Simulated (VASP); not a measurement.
Data:

```
NbTl3Se4
1.0
   -3.97876     3.97876     3.97876
    3.97876    -3.97876     3.97876
    3.97876     3.97876    -3.97876
Nb Tl Se
1 3 4
Direct
  0.00000   0.00000   0.00000
  0.50000   0.50000   0.00000
  0.00000   0.50000   0.50000
  0.50000   0.00000   0.50000
  0.64970   0.64970   0.64970
  0.35030   0.00000   0.00000
  0.00000   0.00000   0.35030
  0.00000   0.35030   0.00000
```

Method: PBEsol GGA, VASP's PBE PAW potentials (set 64) (plane waves; VASP). Numerical set-up: 300 eV cut-off, 3×3×3 Γ-centred mesh, Gaussian smearing of 0.010 eV, potentials Nb_sv Tl_d Se.

At this cut-off the stress carries a Pulay error, which pulls relaxed volumes low. Energy and stress use the plane-wave basis of the starting cell.

The ions, cell shape and volume are relaxed. Which structure does the run end with?

```
NbTl3Se4
1.0
   -3.87458     3.87458     3.87458
    3.87458    -3.87458     3.87458
    3.87458     3.87458    -3.87458
Nb Tl Se
1 3 4
Direct
  0.00000   0.00000   0.00000
  0.50000   0.50000   0.00000
  0.00000   0.50000   0.50000
  0.50000   0.00000   0.50000
  0.64242   0.64242   0.64242
  0.35758   0.00000   0.00000
  0.00000   0.00000   0.35758
  0.00000   0.35758   0.00000
```
Space group I-43m (217), at a tolerance of 0.03 Å.

How do energy and volume change from the first to the last step?

The energy (σ→0) changes by -14.1 meV/atom and the volume by -7.7 %, in 8 ionic steps.

```json
[
 {"step": "1", "E(σ→0) (eV)": "-38.3084", "max force (eV/Å)": "0.134", "pressure (GPa)": "-1.94", "volume (Å³)": "251.94"},
 {"step": "2", "E(σ→0) (eV)": "-38.3596", "max force (eV/Å)": "0.681", "pressure (GPa)": "0.72", "volume (Å³)": "238.29"},
 {"step": "3", "E(σ→0) (eV)": "-38.3708", "max force (eV/Å)": "0.428", "pressure (GPa)": "-0.14", "volume (Å³)": "242.20"},
 {"step": "4", "E(σ→0) (eV)": "-38.3991", "max force (eV/Å)": "0.290", "pressure (GPa)": "-0.08", "volume (Å³)": "238.74"},
 {"step": "5", "E(σ→0) (eV)": "-38.4166", "max force (eV/Å)": "0.067", "pressure (GPa)": "0.25", "volume (Å³)": "229.23"},
 {"step": "6", "E(σ→0) (eV)": "-38.4210", "max force (eV/Å)": "0.041", "pressure (GPa)": "0.14", "volume (Å³)": "232.13"},
 {"step": "7", "E(σ→0) (eV)": "-38.4208", "max force (eV/Å)": "0.049", "pressure (GPa)": "-0.19", "volume (Å³)": "233.42"},
 {"step": "8", "E(σ→0) (eV)": "-38.4213", "max force (eV/Å)": "0.003", "pressure (GPa)": "0.00", "volume (Å³)": "232.67"}
]
```

The structure comes from a computed database's NbTl3Se4 entry (I-43m); how it stands against other phases isn't given here. This run relaxes it. Symmetry was kept, so distortions that lower it aren't found. The run is one of a series of settings (EDIFFG = -0.01, IBRION = 2, ISIF = 3, NSW = 50 against the base run), some of them coarse on purpose.
